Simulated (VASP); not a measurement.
A convergence study with VASP on CuCl (zinc blende): one setting is varied, all else stays as given below, so the limit is that of these other settings.

```yaml
crystal:
  lattice:
    - [0.00000, 2.70500, 2.70500]
    - [2.70500, 0.00000, 2.70500]
    - [2.70500, 2.70500, 0.00000]
  atoms:
    - { symbol: Cu, position: [0.00000, 0.00000, 0.00000] }
    - { symbol: Cl, position: [0.25000, 0.25000, 0.25000] }
```

All values below come from PBE GGA, VASP's PBE PAW potentials (set 64) (plane waves; VASP). The tightest run used: 550 eV cut-off, 14×14×14 Γ-centred mesh, Gaussian smearing of 0.010 eV, potentials Cu Cl.

Problem. The settings run are 4×4×4 mesh; 6×6×6 mesh; 8×8×8 mesh; 10×10×10 mesh; 12×12×12 mesh; 14×14×14 mesh. From which on does the highest Γ mode stay within 1 cm⁻¹ of the tightest run?

Solution. From 8×8×8 mesh on: it is off by 0.3 there and by no more than 1 in any finer run, while 6×6×6 mesh is off by 1.3.
```json
[
 {"setting": "4×4×4 mesh", "mean ε∞": "13.15", "highest Γ mode (cm⁻¹)": "131.2", "irreducible k-points": "8", "difference judged (cm⁻¹)": "7.2"},
 {"setting": "6×6×6 mesh", "mean ε∞": "7.19", "highest Γ mode (cm⁻¹)": "137.1", "irreducible k-points": "16", "difference judged (cm⁻¹)": "1.3"},
 {"setting": "8×8×8 mesh", "mean ε∞": "5.89", "highest Γ mode (cm⁻¹)": "138.1", "irreducible k-points": "29", "difference judged (cm⁻¹)": "0.3"},
 {"setting": "10×10×10 mesh", "mean ε∞": "5.48", "highest Γ mode (cm⁻¹)": "138.4", "irreducible k-points": "47", "difference judged (cm⁻¹)": "0.1"},
 {"setting": "12×12×12 mesh", "mean ε∞": "5.33", "highest Γ mode (cm⁻¹)": "138.4", "irreducible k-points": "72", "difference judged (cm⁻¹)": "0.0"},
 {"setting": "14×14×14 mesh", "mean ε∞": "5.26", "highest Γ mode (cm⁻¹)": "138.4", "irreducible k-points": "104", "difference judged (cm⁻¹)": "0.0"}
]
```

Left out are rungs that failed or repeat a setting and relaxations that didn't move; long series are thinned to 24 rows.

The compound is CuCl in the zinc blende structure. The cell was not relaxed at this level. The Γ modes are computed without LO–TO splitting, so the highest one listed is the transverse optical mode; the longitudinal one lies above it.
